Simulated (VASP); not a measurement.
Level of theory: PBE GGA, VASP's PBE PAW potentials (set 64) (plane waves; VASP).

VASP input:

**INCAR**
```
ALGO = Normal
EDIFF = 1E-8
EDIFFG = -0.001
ENCUT = 400
GGA = PE
IBRION = 1
ISIF = 2
ISMEAR = 1
LASPH = .TRUE.
LCHARG = .FALSE.
LMAXMIX = 4
LREAL = .FALSE.
LWAVE = .FALSE.
NELM = 100
NSW = 30
PREC = Accurate
SIGMA = 0.1
SYSTEM = Rh
```

### POSCAR
```
Rh
1
    0.0000000000     1.9366963558     1.9366963558
    1.9366963558     0.0000000000     1.9366963558
    1.9366963558     1.9366963558     0.0000000000
Rh
1
Direct
  0.0000000000   0.0000000000   0.0000000000
```

**KPOINTS**
```
Automatic mesh
0
gamma
15 15 15
0 0 0
```

POTCAR, in this order: Rh_pv (PBE.64 set). Program: vasp_std.

The resulting files:

**OUTCAR**
```
 ion  position               nearest neighbor table
   1  0.000  0.000  0.000-
  LATTYP: Found a face centered cubic cell.
 ALAT       =     3.8733927116
 Subroutine PRICEL returns:
 Original cell was already a primitive cell.
 Subroutine GETGRP returns: Found 48 space group operations
The static configuration has the point symmetry O_h .
The dynamic configuration has the point symmetry O_h .
 Subroutine INISYM returns: Found 48 space group operations
 Subroutine IBZKPT returns following result:
 Found    120 irreducible k-points:

 Following reciprocal coordinates:
            Coordinates               Weight
  0.000000  0.000000  0.000000      1.000000
  0.066667  0.000000  0.000000      8.000000
  0.133333  0.000000  0.000000      8.000000
  0.200000  0.000000  0.000000      8.000000
  0.266667  0.000000  0.000000      8.000000
  0.333333  0.000000  0.000000      8.000000
  0.400000  0.000000  0.000000      8.000000
  0.466667  0.000000  0.000000      8.000000
  0.066667  0.066667  0.000000      6.000000
  0.133333  0.066667  0.000000     24.000000
  0.200000  0.066667  0.000000     24.000000
  0.266667  0.066667  0.000000     24.000000
  0.333333  0.066667  0.000000     24.000000
  0.400000  0.066667  0.000000     24.000000
  0.466667  0.066667  0.000000     24.000000
 -0.466667  0.066667  0.000000     24.000000
 -0.400000  0.066667  0.000000     24.000000
 -0.333333  0.066667  0.000000     24.000000
 -0.266667  0.066667  0.000000     24.000000
 -0.200000  0.066667  0.000000     24.000000
 -0.133333  0.066667  0.000000     24.000000
 -0.066667  0.066667  0.000000     12.000000
  0.133333  0.133333  0.000000      6.000000
  0.200000  0.133333  0.000000     24.000000
  0.266667  0.133333  0.000000     24.000000
...
```

### OSZICAR
```
       N       E                     dE             d eps       ncg     rms          rms(c)
DAV:   1     0.966853021942E+02    0.96685E+02   -0.82146E+03  2670   0.119E+03
DAV:   2    -0.652424611700E+01   -0.10321E+03   -0.98724E+02  2730   0.344E+02
DAV:   3    -0.774739178158E+01   -0.12231E+01   -0.12160E+01  3069   0.432E+01
DAV:   4    -0.775456260969E+01   -0.71708E-02   -0.71698E-02  2853   0.344E+00
DAV:   5    -0.775467384147E+01   -0.11123E-03   -0.11123E-03  3006   0.400E-01    0.883E+00
DAV:   6    -0.726123501673E+01    0.49344E+00   -0.12182E+00  2745   0.162E+01    0.292E+00
DAV:   7    -0.724789812049E+01    0.13337E-01   -0.14408E-02  2943   0.146E+00    0.150E+00
DAV:   8    -0.724448722698E+01    0.34109E-02   -0.27542E-03  2754   0.820E-01    0.124E-01
DAV:   9    -0.724442156623E+01    0.65661E-04   -0.50812E-05  3030   0.108E-01    0.165E-02
DAV:  10    -0.724442577319E+01   -0.42070E-05   -0.33181E-06  2883   0.261E-02    0.197E-03
DAV:  11    -0.724442578440E+01   -0.11214E-07   -0.14118E-07  3000   0.502E-03    0.115E-03
DAV:  12    -0.724442559850E+01    0.18590E-06   -0.97048E-09  1725   0.166E-03    0.123E-04
DAV:  13    -0.724442559883E+01   -0.32696E-09   -0.25990E-10  1470   0.230E-04
   1 F= -.72444256E+01 E0= -.72443933E+01  d E =-.724443E+01
```

File OUTCAR:
```
------------------------ aborting loop because EDIFF is reached ----------------------------------------
  FORCE on cell =-STRESS in cart. coord.  units (eV):
  Direction    XX          YY          ZZ          XY          YZ          ZX
  --------------------------------------------------------------------------------------
  Total       -0.8385185     -0.8385185     -0.8385185     -0.0000000     -0.0000000      0.0000000
  in kB      -92.4716521    -92.4716521    -92.4716521     -0.0000000     -0.0000000      0.0000000
  external PRESSURE =     -92.4716521 kB  Pullay stress =       0.0000000 kB
  volume of cell :       14.53
      direct lattice vectors                 reciprocal lattice vectors
     0.000000000  1.936696356  1.936696356    -0.258171602  0.258171602  0.258171602
     1.936696356  0.000000000  1.936696356     0.258171602 -0.258171602  0.258171602
     1.936696356  1.936696356  0.000000000     0.258171602  0.258171602 -0.258171602
 POSITION                                       TOTAL-FORCE (eV/Angst)
 -----------------------------------------------------------------------------------
      0.00000      0.00000      0.00000         0.000000      0.000000     -0.000000
 -----------------------------------------------------------------------------------
    total drift:                                0.000000     -0.000000      0.000000
  FREE ENERGIE OF THE ION-ELECTRON SYSTEM (eV)
  ---------------------------------------------------
  free  energy   TOTEN  =        -7.2444255988 eV

  energy  without entropy=       -7.2443288149  energy(sigma->0) =       -7.24439334

 reached required accuracy - stopping structural energy minimisation
```
(Selected blocks of OUTCAR.)

OUTCAR:
```
 val. band max:       10.9188996822   @ k =  -0.3333   0.2000   0.0667

 cond. band min:      10.9345111800   @ k =  -0.4667   0.4000   0.0000


 Fermi energy:        10.9345036877

 k-point     1 :       0.0000    0.0000    0.0000
  band No.  band energies     occupation
      1     -35.3754      2.00000
      2     -35.3754      2.00000
      3     -35.3754      2.00000
      4       3.3614      2.00000
      5       8.0880      2.00000
      6       8.0880      2.00000
      7       8.0880      2.00000
      8       9.9990      2.00000
      9       9.9990      2.00000
     10      26.9395      0.00000
     11      31.6087      0.00000

 k-point     2 :       0.0667    0.0000    0.0000
  band No.  band energies     occupation
      1     -35.4028      2.00000
      2     -35.3797      2.00000
      3     -35.3797      2.00000
      4       3.5310      2.00000
      5       8.0168      2.00000
      6       8.1520      2.00000
      7       8.1520      2.00000
      8       9.9642      2.00000
      9       9.9642      2.00000
     10      27.1692      0.00000
     11      31.1339      0.00000

 k-point     3 :       0.1333    0.0000    0.0000
  band No.  band energies     occupation
      1     -35.4783      2.00000
      2     -35.3901      2.00000
      3     -35.3901      2.00000
      4       4.0088      2.00000
      5       7.8550      2.00000
      6       8.3071      2.00000
      7       8.3071      2.00000
      8       9.9061      2.00000
      9       9.9061      2.00000
     10      27.7181      0.00000
     11      29.3162      0.00000

 k-point     4 :       0.2000    0.0000    0.0000
  band No.  band energies     occupation
      1     -35.5885      2.00000
      2     -35.4054      2.00000
      3     -35.4054      2.00000
      4       4.6688      2.00000
      5       7.7721      2.00000
      6       8.4310      2.00000
      7       8.4310      2.00000
      8       9.9594      2.00000
      9       9.9594      2.00000
...
```

The compound is Rh in the fcc structure. This cell is one point of a volume scan, at 1.04 of the reference volume. The start is the result of an earlier pass.
